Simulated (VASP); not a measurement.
Level of theory: PBE GGA with D3 dispersion (Becke-Johnson damping), VASP's PBE PAW potentials (set 64) (plane waves; VASP).

Input for VASP

### INCAR
```
# general
SYSTEM  = CdI2
PREC    = Accurate
ENCUT   = 520
LREAL   = F
LASPH   = T

# electronic loop
EDIFF   = 1E-7
NELM    = 100
ALGO    = Normal
LMAXMIX = 4

# smearing
ISMEAR  = 0   # Gaussian
SIGMA   = 0.05   # width (eV)

# functional
GGA     = PE   # PBE
IVDW    = 12

# ions
IBRION  = 2   # conjugate gradients
NSW     = 30
ISIF    = 4   # ions and shape, fixed volume
EDIFFG  = -0.01   # ionic stop

# output
LWAVE   = F
LCHARG  = F
```

POSCAR:
```
CdI2
1.0
  2.0991725562  -3.6358738064   0.0000000000
  2.0991725562   3.6358738064   0.0000000000
  0.0000000000   0.0000000000   6.8198798841
Cd I
1 2
Cart
  0.0000000000   0.0000000000   6.8198798841
  2.0991725562   1.2119603594   1.7174433833
  2.0991725562  -1.2119603594   5.1024365008
```

### KPOINTS
```
Automatic mesh
0
Gamma
6 6 4
0 0 0
```

POTCAR, in this order: Cd I (PBE.64 set). Program: vasp_std.

What VASP printed:

**OUTCAR**
```
 ion  position               nearest neighbor table
   1  0.000  0.000  0.000-   2 2.97   3 2.97   3 2.97   2 2.97   3 2.97   2 2.97
   2  0.333  0.667  0.252-   1 2.97   1 2.97   1 2.97
   3  0.667  0.333  0.748-   1 2.97   1 2.97   1 2.97
  LATTYP: Found a hexagonal cell.
 ALAT       =     4.1983453594
 C/A-ratio  =     1.6244208850
 Subroutine PRICEL returns:
 Original cell was already a primitive cell.
 Subroutine GETGRP returns: Found 12 space group operations
The static configuration has the point symmetry D_3d.
The dynamic configuration has the point symmetry D_3d.
 Subroutine INISYM returns: Found 12 space group operations
 Subroutine IBZKPT returns following result:
 Found     24 irreducible k-points:

 Following reciprocal coordinates:
            Coordinates               Weight
  0.000000  0.000000  0.000000      1.000000
  0.166667  0.000000  0.000000      6.000000
  0.333333  0.000000  0.000000      6.000000
  0.500000  0.000000  0.000000      3.000000
  0.166667  0.166667  0.000000      6.000000
  0.333333  0.166667  0.000000     12.000000
  0.333333  0.333333  0.000000      2.000000
...
```

File OSZICAR:
```
       N       E                     dE             d eps       ncg     rms          rms(c)
DAV:   1     0.160663238545E+03    0.16066E+03   -0.11739E+04   816   0.131E+03
DAV:   2     0.242833929236E+01   -0.15823E+03   -0.15538E+03  1039   0.279E+02
DAV:   3    -0.564993637681E+01   -0.80783E+01   -0.80678E+01   912   0.658E+01
DAV:   4    -0.576829413865E+01   -0.11836E+00   -0.11835E+00  1284   0.737E+00
DAV:   5    -0.576866564541E+01   -0.37151E-03   -0.37150E-03  1072   0.422E-01    0.710E+00
DAV:   6    -0.547055675377E+01    0.29811E+00   -0.68837E-01   864   0.898E+00    0.580E+00
DAV:   7    -0.544861197071E+01    0.21945E-01   -0.25253E-01   917   0.336E+00    0.209E+00
DAV:   8    -0.544765647865E+01    0.95549E-03   -0.34469E-02   883   0.225E+00    0.462E-01
DAV:   9    -0.544752273163E+01    0.13375E-03   -0.30378E-03   973   0.643E-01    0.155E-01
DAV:  10    -0.544755855506E+01   -0.35823E-04   -0.31373E-04   909   0.185E-01    0.373E-02
DAV:  11    -0.544756650662E+01   -0.79516E-05   -0.20973E-05  1038   0.415E-02    0.160E-02
DAV:  12    -0.544756807378E+01   -0.15672E-05   -0.24026E-06  1010   0.141E-02    0.721E-03
DAV:  13    -0.544756821289E+01   -0.13911E-06   -0.89920E-07   909   0.742E-03    0.141E-03
DAV:  14    -0.544756813759E+01    0.75300E-07   -0.75870E-08   722   0.301E-03
   1 F= -.64746572E+01 E0= -.64746572E+01  d E =-.647466E+01
       N       E                     dE             d eps       ncg     rms          rms(c)
DAV:   1    -0.545058917237E+01   -0.30210E-02   -0.16364E-01   816   0.220E+00    0.231E-01
DAV:   2    -0.545091281244E+01   -0.32364E-03   -0.57240E-03   906   0.451E-01    0.879E-02
DAV:   3    -0.545083486556E+01    0.77947E-04   -0.11611E-04  1046   0.828E-02    0.582E-02
DAV:   4    -0.545079980799E+01    0.35058E-04   -0.74730E-05   901   0.651E-02    0.176E-02
DAV:   5    -0.545079928269E+01    0.52529E-06   -0.10739E-05   872   0.247E-02    0.833E-03
DAV:   6    -0.545079923429E+01    0.48408E-07   -0.30920E-07   919   0.462E-03
   2 F= -.64777901E+01 E0= -.64777901E+01  d E =-.313296E-02
       N       E                     dE             d eps       ncg     rms          rms(c)
DAV:   1    -0.545331293799E+01   -0.25137E-02   -0.14711E+00   816   0.660E+00    0.679E-01
DAV:   2    -0.545623370260E+01   -0.29208E-02   -0.51805E-02   914   0.135E+00    0.266E-01
DAV:   3    -0.545554385314E+01    0.68985E-03   -0.10517E-03  1011   0.249E-01    0.178E-01
DAV:   4    -0.545524366424E+01    0.30019E-03   -0.66227E-04   890   0.193E-01    0.548E-02
DAV:   5    -0.545524213007E+01    0.15342E-05   -0.94005E-05   878   0.724E-02    0.255E-02
DAV:   6    -0.545524215148E+01   -0.21406E-07   -0.27844E-06  1020   0.139E-02    0.146E-02
DAV:   7    -0.545524221298E+01   -0.61501E-07   -0.11708E-06   913   0.771E-03    0.349E-03
DAV:   8    -0.545524216908E+01    0.43898E-07   -0.24120E-07   839   0.324E-03
   3 F= -.64819492E+01 E0= -.64819492E+01  d E =-.729202E-02
       N       E                     dE             d eps       ncg     rms          rms(c)
DAV:   1    -0.545525590405E+01   -0.13691E-04   -0.22070E-03   818   0.256E-01    0.267E-02
DAV:   2    -0.545526015399E+01   -0.42499E-05   -0.77039E-05   914   0.524E-02    0.100E-02
DAV:   3    -0.545525897206E+01    0.11819E-05   -0.15269E-06  1019   0.956E-03    0.664E-03
DAV:   4    -0.545525827052E+01    0.70154E-06   -0.98151E-07   892   0.755E-03    0.200E-03
DAV:   5    -0.545525818604E+01    0.84485E-07   -0.13529E-07   485   0.287E-03
   4 F= -.64819544E+01 E0= -.64819544E+01  d E =-.729729E-02
       N       E                     dE             d eps       ncg     rms          rms(c)
DAV:   1    -0.545806315493E+01   -0.28049E-02   -0.13768E-01   819   0.267E+00    0.266E-01
DAV:   2    -0.545669327023E+01    0.13699E-02   -0.21649E-03   894   0.422E-01    0.142E-01
DAV:   3    -0.545609727690E+01    0.59599E-03   -0.71774E-04   895   0.214E-01    0.613E-02
DAV:   4    -0.545604632324E+01    0.50954E-04   -0.15387E-04   937   0.982E-02    0.203E-02
DAV:   5    -0.545604753237E+01   -0.12091E-05   -0.81850E-06   996   0.258E-02    0.831E-03
DAV:   6    -0.545604802995E+01   -0.49758E-06   -0.53614E-07   968   0.622E-03    0.326E-03
DAV:   7    -0.545604819132E+01   -0.16137E-06   -0.12369E-07   717   0.245E-03    0.136E-03
DAV:   8    -0.545604819983E+01   -0.85010E-08   -0.29770E-08   421   0.112E-03
   5 F= -.64825030E+01 E0= -.64825030E+01  d E =-.548556E-03
       N       E                     dE             d eps       ncg     rms          rms(c)
DAV:   1    -0.545915927426E+01   -0.31111E-02   -0.17920E-01   819   0.304E+00    0.303E-01
DAV:   2    -0.545738087470E+01    0.17784E-02   -0.28189E-03   886   0.480E-01    0.162E-01
DAV:   3    -0.545660624331E+01    0.77463E-03   -0.93197E-04   887   0.246E-01    0.701E-02
DAV:   4    -0.545654089193E+01    0.65351E-04   -0.20027E-04   939   0.112E-01    0.232E-02
DAV:   5    -0.545654243478E+01   -0.15428E-05   -0.10538E-05   986   0.295E-02    0.962E-03
DAV:   6    -0.545654307834E+01   -0.64356E-06   -0.70490E-07   977   0.714E-03    0.376E-03
DAV:   7    -0.545654328962E+01   -0.21128E-06   -0.16592E-07   741   0.284E-03    0.158E-03
DAV:   8    -0.545654330236E+01   -0.12741E-07   -0.39227E-08   452   0.130E-03
   6 F= -.64827209E+01 E0= -.64827209E+01  d E =-.766456E-03
```

OUTCAR:
```
------------------------ aborting loop because EDIFF is reached ----------------------------------------
 Edisp (eV)   -1.02618
  FORCE on cell =-STRESS in cart. coord.  units (eV):
  Direction    XX          YY          ZZ          XY          YZ          ZX
  --------------------------------------------------------------------------------------
  Total       0.29167     0.29167     0.29039    -0.00000     0.00000     0.00000
  in kB       4.48888     4.48888     4.46924    -0.00000     0.00000     0.00000
  external pressure =        4.48 kB  Pullay stress =        0.00 kB
  volume of cell :      104.10
      direct lattice vectors                 reciprocal lattice vectors
     2.113668096 -3.660980865  0.000000000     0.236555588 -0.136575420  0.000000000
     2.113668096  3.660980865 -0.000000000     0.236555588  0.136575420 -0.000000000
     0.000000000  0.000000000  6.726659056    -0.000000000  0.000000000  0.148662210
  FREE ENERGIE OF THE ION-ELECTRON SYSTEM (eV)
  ---------------------------------------------------
  free  energy   TOTEN  =        -6.4827208955 eV

  energy  without entropy=       -6.4827208955  energy(sigma->0) =       -6.48272090

 reached required accuracy - stopping structural energy minimisation
```
(Selected blocks of OUTCAR.)

**CONTCAR**
```
CdI2
   1.00000000000000
     2.1136680960697465   -3.6609808652677209    0.0000000000000000
     2.1136680960697465    3.6609808652677209   -0.0000000000000000
     0.0000000000000000    0.0000000000000000    6.7266590559091775
  Cd              I
     1     2
Direct
     0.0000000000000000    0.0000000000000000    0.0000000000000000
     0.3333330000000032    0.6666669999999968    0.2574931777770090
     0.6666669999999968    0.3333330000000032    0.7425068222229910
```

The compound is CdI2 in the 1T layered structure. This cell is one point of a volume scan, at 0.97 of the reference volume. Symmetry was kept, so distortions that lower it aren't found.
